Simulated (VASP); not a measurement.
Method: PBEsol GGA, VASP's PBE PAW potentials (set 64) (plane waves; VASP).

VASP input:

### KPOINTS
```
Automatic mesh
0
gamma
  16 16 16
```

**INCAR**
```
ALGO = Normal
EDIFF = 1E-6
EDIFFG = -0.02
ENCUT = 500
GGA = PS
IBRION = 2
ISIF = 3
ISMEAR = 1
LASPH = T
LCHARG = F
LMAXMIX = 4
LREAL = F
LWAVE = F
NELM = 100
NSW = 40
PREC = Accurate
SIGMA = 0.1
SYSTEM = In
```

File POSCAR:
```
In
1
   -1.6052835096     1.6052835096     2.4739251669
    1.6052835096    -1.6052835096     2.4739251669
    1.6052835096     1.6052835096    -2.4739251669
In
1
Direct
  0.0000000000   0.0000000000   0.0000000000
```

POTCAR, in this order: In_d (PBE.64 set). Program: vasp_std.

Output of the run:

OUTCAR:
```
 ion  position               nearest neighbor table
   1  0.000  0.000  0.000-
  LATTYP: Found a body centered tetragonal cell.
 ALAT       =     3.2105670192
 C/A-ratio  =     1.5411141721
 Subroutine PRICEL returns:
 Original cell was already a primitive cell.
 Subroutine GETGRP returns: Found 16 space group operations
The static configuration has the point symmetry D_4h.
The dynamic configuration has the point symmetry D_4h.
 Subroutine INISYM returns: Found 16 space group operations
 Subroutine IBZKPT returns following result:
 Found    349 irreducible k-points:

 Following reciprocal coordinates:
            Coordinates               Weight
  0.000000  0.000000  0.000000      1.000000
  0.062500 -0.000000  0.000000      8.000000
  0.125000 -0.000000  0.000000      8.000000
  0.187500  0.000000  0.000000      8.000000
  0.250000 -0.000000  0.000000      8.000000
  0.312500 -0.000000  0.000000      8.000000
  0.375000  0.000000  0.000000      8.000000
  0.437500  0.000000 -0.000000      8.000000
  0.500000 -0.000000  0.000000      4.000000
  0.062500  0.062500  0.000000      8.000000
  0.125000  0.062500  0.000000     16.000000
  0.187500  0.062500  0.000000     16.000000
  0.250000  0.062500  0.000000     16.000000
  0.312500  0.062500  0.000000     16.000000
  0.375000  0.062500  0.000000     16.000000
  0.437500  0.062500  0.000000     16.000000
  0.500000  0.062500  0.000000     16.000000
 -0.437500  0.062500  0.000000     16.000000
 -0.375000  0.062500 -0.000000     16.000000
 -0.312500  0.062500 -0.000000     16.000000
 -0.250000  0.062500  0.000000     16.000000
 -0.187500  0.062500 -0.000000     16.000000
 -0.125000  0.062500 -0.000000     16.000000
 -0.062500  0.062500  0.000000      4.000000
...
```

File OSZICAR:
```
       N       E                     dE             d eps       ncg     rms          rms(c)
DAV:   1     0.692359547177E+02    0.69236E+02   -0.63952E+03  7034   0.161E+03
DAV:   2    -0.407221077670E+00   -0.69643E+02   -0.68619E+02  7082   0.284E+02
DAV:   3    -0.297395688343E+01   -0.25667E+01   -0.25591E+01  8178   0.638E+01
DAV:   4    -0.302828747749E+01   -0.54331E-01   -0.54317E-01  8898   0.924E+00
DAV:   5    -0.303054968336E+01   -0.22622E-02   -0.22621E-02  8588   0.154E+00    0.241E+00
DAV:   6    -0.299290818573E+01    0.37641E-01   -0.73694E-02  8018   0.614E+00    0.114E+00
DAV:   7    -0.298583112701E+01    0.70771E-02   -0.19493E-02  8304   0.291E+00    0.294E-01
DAV:   8    -0.298515177216E+01    0.67935E-03   -0.77831E-04  8804   0.581E-01    0.274E-02
DAV:   9    -0.298515352106E+01   -0.17489E-05   -0.94832E-06  9094   0.424E-02    0.150E-02
DAV:  10    -0.298515411736E+01   -0.59630E-06   -0.89491E-07  4268   0.164E-02
   1 F= -.29851541E+01 E0= -.29850507E+01  d E =-.298515E+01
       N       E                     dE             d eps       ncg     rms          rms(c)
DAV:   1    -0.298638631840E+01   -0.12328E-02   -0.34710E-02  8262   0.244E+00    0.172E-01
DAV:   2    -0.298571433585E+01    0.67198E-03   -0.93984E-04  8430   0.721E-01    0.102E-01
DAV:   3    -0.298539337713E+01    0.32096E-03   -0.46551E-04 10012   0.605E-01    0.303E-02
DAV:   4    -0.298538780702E+01    0.55701E-05   -0.43292E-05  8268   0.108E-01    0.189E-02
DAV:   5    -0.298538673864E+01    0.10684E-05   -0.19689E-06  6682   0.357E-02    0.788E-03
DAV:   6    -0.298538672905E+01    0.95861E-08   -0.67686E-07  3892   0.121E-02
   2 F= -.29853867E+01 E0= -.29853130E+01  d E =-.232612E-03
       N       E                     dE             d eps       ncg     rms          rms(c)
DAV:   1    -0.299499570175E+01   -0.96090E-02   -0.31103E-01  8120   0.735E+00    0.512E-01
DAV:   2    -0.298900569225E+01    0.59900E-02   -0.85597E-03  8182   0.208E+00    0.305E-01
DAV:   3    -0.298611481416E+01    0.28909E-02   -0.42430E-03 10068   0.178E+00    0.889E-02
DAV:   4    -0.298607021584E+01    0.44598E-04   -0.37148E-04  8302   0.323E-01    0.568E-02
DAV:   5    -0.298606322177E+01    0.69941E-05   -0.23343E-05 10708   0.107E-01    0.286E-02
DAV:   6    -0.298606294650E+01    0.27527E-06   -0.19795E-06  5478   0.237E-02
   3 F= -.29860629E+01 E0= -.29861337E+01  d E =-.908829E-03
       N       E                     dE             d eps       ncg     rms          rms(c)
DAV:   1    -0.302049355304E+01   -0.34430E-01   -0.12264E+00  8094   0.146E+01    0.101E+00
DAV:   2    -0.299681136410E+01    0.23682E-01   -0.34731E-02  8118   0.379E+00    0.603E-01
DAV:   3    -0.298535891583E+01    0.11452E-01   -0.16891E-02 10038   0.335E+00    0.169E-01
DAV:   4    -0.298519873932E+01    0.16018E-03   -0.14051E-03  8442   0.628E-01    0.113E-01
DAV:   5    -0.298517429564E+01    0.24444E-04   -0.89463E-05 10748   0.207E-01    0.556E-02
DAV:   6    -0.298517350784E+01    0.78780E-06   -0.75610E-06  7656   0.429E-02
   4 F= -.29851735E+01 E0= -.29851698E+01  d E =-.193905E-04
       N       E                     dE             d eps       ncg     rms          rms(c)
DAV:   1    -0.300589341255E+01   -0.20719E-01   -0.68712E-01  8358   0.105E+01    0.769E-01
DAV:   2    -0.299266887924E+01    0.13225E-01   -0.18307E-02  8306   0.302E+00    0.457E-01
DAV:   3    -0.298623200515E+01    0.64369E-02   -0.91029E-03  9930   0.263E+00    0.138E-01
DAV:   4    -0.298616156787E+01    0.70437E-04   -0.83915E-04  8236   0.469E-01    0.879E-02
DAV:   5    -0.298615214466E+01    0.94232E-05   -0.50698E-05 10726   0.153E-01    0.411E-02
DAV:   6    -0.298615208871E+01    0.55955E-07   -0.36993E-06  7092   0.295E-02
   5 F= -.29861521E+01 E0= -.29862435E+01  d E =-.997971E-03
       N       E                     dE             d eps       ncg     rms          rms(c)
DAV:   1    -0.299092781486E+01   -0.47757E-02   -0.13372E-01  7962   0.729E+00    0.401E-01
DAV:   2    -0.298711251128E+01    0.38153E-02   -0.79821E-03  7898   0.211E+00    0.172E-01
DAV:   3    -0.298627163470E+01    0.84088E-03   -0.19503E-03  9486   0.107E+00    0.590E-02
DAV:   4    -0.298621175713E+01    0.59878E-04   -0.15275E-04  8272   0.247E-01    0.211E-02
DAV:   5    -0.298621274651E+01   -0.98938E-06   -0.15434E-05 10224   0.568E-02    0.154E-02
DAV:   6    -0.298621309555E+01   -0.34904E-06   -0.35390E-07  3770   0.791E-03
   6 F= -.29862131E+01 E0= -.29863017E+01  d E =-.610068E-04
       N       E                     dE             d eps       ncg     rms          rms(c)
DAV:   1    -0.298665405274E+01   -0.44131E-03   -0.12098E-02  7970   0.221E+00    0.120E-01
DAV:   2    -0.298631409294E+01    0.33996E-03   -0.71235E-04  7902   0.630E-01    0.518E-02
DAV:   3    -0.298623702674E+01    0.77066E-04   -0.18003E-04  9516   0.324E-01    0.174E-02
DAV:   4    -0.298622961016E+01    0.74166E-05   -0.14069E-05  8308   0.751E-02    0.621E-03
DAV:   5    -0.298622945294E+01    0.15722E-06   -0.10323E-06  3806   0.178E-02
   7 F= -.29862295E+01 E0= -.29863220E+01  d E =-.773642E-04
       N       E                     dE             d eps       ncg     rms          rms(c)
DAV:   1    -0.298623838258E+01   -0.87724E-05   -0.25824E-04  7936   0.326E-01    0.173E-02
DAV:   2    -0.298623138285E+01    0.69997E-05   -0.15123E-05  7714   0.922E-02    0.741E-03
DAV:   3    -0.298622969282E+01    0.16900E-05   -0.37863E-06  6464   0.471E-02    0.269E-03
DAV:   4    -0.298622933037E+01    0.36245E-06   -0.24204E-07  3686   0.108E-02
   8 F= -.29862293E+01 E0= -.29863223E+01  d E =-.772417E-04
       N       E                     dE             d eps       ncg     rms          rms(c)
DAV:   1    -0.298716930833E+01   -0.93962E-03   -0.24699E-02  7980   0.335E+00    0.178E-01
DAV:   2    -0.298640899018E+01    0.76032E-03   -0.16744E-03  7806   0.961E-01    0.705E-02
DAV:   3    -0.298627168877E+01    0.13730E-03   -0.36503E-04  9118   0.454E-01    0.254E-02
DAV:   4    -0.298626387266E+01    0.78161E-05   -0.22120E-05  7650   0.870E-02    0.752E-03
DAV:   5    -0.298626423229E+01   -0.35963E-06   -0.21280E-06  5510   0.219E-02
   9 F= -.29862642E+01 E0= -.29863656E+01  d E =-.349019E-04
```

**OUTCAR**
```
------------------------ aborting loop because EDIFF is reached ----------------------------------------
  FORCE on cell =-STRESS in cart. coord.  units (eV):
  Direction    XX          YY          ZZ          XY          YZ          ZX
  --------------------------------------------------------------------------------------
  Total       -0.0026858     -0.0026858     -0.0102345      0.0000000     -0.0000000      0.0000000
  in kB       -0.1686417     -0.1686417     -0.6426330      0.0000000     -0.0000000      0.0000000
  external PRESSURE =      -0.3266388 kB  Pullay stress =       0.0000000 kB
  volume of cell :       25.52
      direct lattice vectors                 reciprocal lattice vectors
    -1.593856251  1.593856251  2.511054059     0.000000000  0.313704576  0.199119568
     1.593856251 -1.593856251  2.511054059     0.313704576  0.000000000  0.199119568
     1.593856251  1.593856251 -2.511054059     0.313704576  0.313704576  0.000000000
 POSITION                                       TOTAL-FORCE (eV/Angst)
 -----------------------------------------------------------------------------------
      0.00000      0.00000      0.00000        -0.000000      0.000000     -0.000000
 -----------------------------------------------------------------------------------
    total drift:                               -0.000000      0.000000      0.000000
  FREE ENERGIE OF THE ION-ELECTRON SYSTEM (eV)
  ---------------------------------------------------
  free  energy   TOTEN  =        -2.9862642323 eV

  energy  without entropy=       -2.9865684662  energy(sigma->0) =       -2.98636564

 reached required accuracy - stopping structural energy minimisation
```
(Selected blocks of OUTCAR.)

**CONTCAR**
```
In
   1.00000000000000
    -1.5938562508890979    1.5938562508890979    2.5110540592604029
     1.5938562508890979   -1.5938562508890979    2.5110540592604029
     1.5938562508890979    1.5938562508890979   -2.5110540592604029
  In
     1
Direct
     0.0000000000000000    0.0000000000000000    0.0000000000000000
```

The compound is In in the bct structure. This run relaxes it. Symmetry was kept, so distortions that lower it aren't found.
